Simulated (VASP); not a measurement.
```
MnSb
1.0
    2.04075    -3.53468     0.00000
    2.04075     3.53468     0.00000
    0.00000     0.00000     5.59851
Mn Sb
2 2
Cartesian
  0.00000   0.00000   2.79925
  0.00000   0.00000   0.00000
  2.04075   1.17823   1.39963
  2.04075  -1.17823   4.19888
```
Starting moments (μB, in the order of the record's atoms Mn Mn Sb Sb): 3.1 3.1 -0.1 -0.1.

Level of theory: optB88-vdW, VASP's PBE PAW potentials (set 64) (plane waves; VASP). Settings: 520 eV cut-off, 10×10×6 Γ-centred mesh, tetrahedra with Blöchl corrections, potentials Mn_pv Sb.

The cores are frozen, which limits the accuracy of field gradients.

**Question.** Give the principal components of the electric field gradient (V/Å²) and the asymmetry η at each nucleus.

**Answer.** 
| atom | Vxx | Vyy | Vzz | η |
|---|---|---|---|---|
| Mn1 | 26.1 | 26.1 | -52.1 | 0.00 |
| Mn2 | 26.1 | 26.1 | -52.1 | 0.00 |
| Sb3 | -24.6 | -24.6 | 49.1 | 0.00 |
| Sb4 | -24.6 | -24.6 | 49.1 | 0.00 |

The compound is MnSb in the NiAs type structure. It was relaxed first, which changed the volume by -6 %.
